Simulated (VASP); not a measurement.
Calculation: PBEsol GGA with spin-orbit coupling, VASP's PBE PAW potentials (set 64) (plane waves; VASP 6.6.1).

A VASP calculation is set up with these files.

File KPOINTS_OPT:
```
k-points along high-symmetry lines
8
Line-mode
Reciprocal
  0.000000   0.000000   0.000000 ! GAMMA
  0.500000   0.000000   0.500000 ! X

  0.500000   0.000000   0.500000 ! X
  0.625000   0.250000   0.625000 ! U

  0.375000   0.375000   0.750000 ! K
  0.000000   0.000000   0.000000 ! GAMMA

  0.000000   0.000000   0.000000 ! GAMMA
  0.500000   0.500000   0.500000 ! L

  0.500000   0.500000   0.500000 ! L
  0.500000   0.250000   0.750000 ! W

  0.500000   0.250000   0.750000 ! W
  0.500000   0.000000   0.500000 ! X
```

File POSCAR:
```
Mn
1.0
  0.0000000000   1.7268455817   1.7268455817
  1.7268455817   0.0000000000   1.7268455817
  1.7268455817   1.7268455817   0.0000000000
Mn
1
Cart
  0.0000000000   0.0000000000   0.0000000000
```

INCAR:
```
LSORBIT  =  T
NELM  =  100   # most electronic steps
ISMEAR  =  0
PREC  =  Accurate
SIGMA  =  0.05
LREAL  =  F
LWAVE  =  F
EDIFF  =  1E-6   # SCF stop (eV)
GGA  =  PS   # PBEsol
LCHARG  =  F
SYSTEM  =  Mn
ENCUT  =  400
MAGMOM  =  3*0
LMAXMIX  =  4
LASPH  =  T
GGA_COMPAT  =  F
ALGO  =  Normal
```

**KPOINTS**
```
Automatic mesh
0
Gamma
16 16 16
0 0 0
```

POTCAR, in this order: Mn_pv (PBE.64 set). Program: vasp_ncl.

**Question.** Predict the energy per atom (σ→0), band gap (over mesh and band path).

**Answer.** 
```
Property                                                              Result
----------------------------------  ----------------------------------------
energy per atom (σ→0)                                         -9690 meV/atom
band gap (over mesh and band path)  none (metal, semimetal or under 0.01 eV)
```

### OSZICAR
```
...
DAV:   8    -0.969112365344E+01    0.13732E-01   -0.46267E-03  6244   0.116E+00    0.349E-01
DAV:   9    -0.969056579679E+01    0.55786E-03   -0.14780E-03  5956   0.736E-01    0.111E-01
DAV:  10    -0.969056027225E+01    0.55245E-05   -0.53060E-05  6288   0.129E-01    0.227E-02
DAV:  11    -0.969056556819E+01   -0.52959E-05   -0.23506E-06  5988   0.231E-02    0.510E-03
DAV:  12    -0.969056449336E+01    0.10748E-05   -0.16433E-07  3104   0.632E-03    0.420E-04
DAV:  13    -0.969056449240E+01    0.95702E-09   -0.16249E-08  3000   0.235E-03
   1 F= -.96905645E+01 E0= -.96897977E+01  d E =-.153366E-02  mag=     0.0000     0.0000    -0.0000
       N       E                     dE             ncg
```

The structure was generated: Mn was put into the fcc type (Fm-3m), which need not be its known phase. It was relaxed first, which changed the volume by -10 %. The run started from zero moments and stayed non-magnetic; it tried no magnetic order, such as an antiferromagnetic one, which may lie lower in energy.
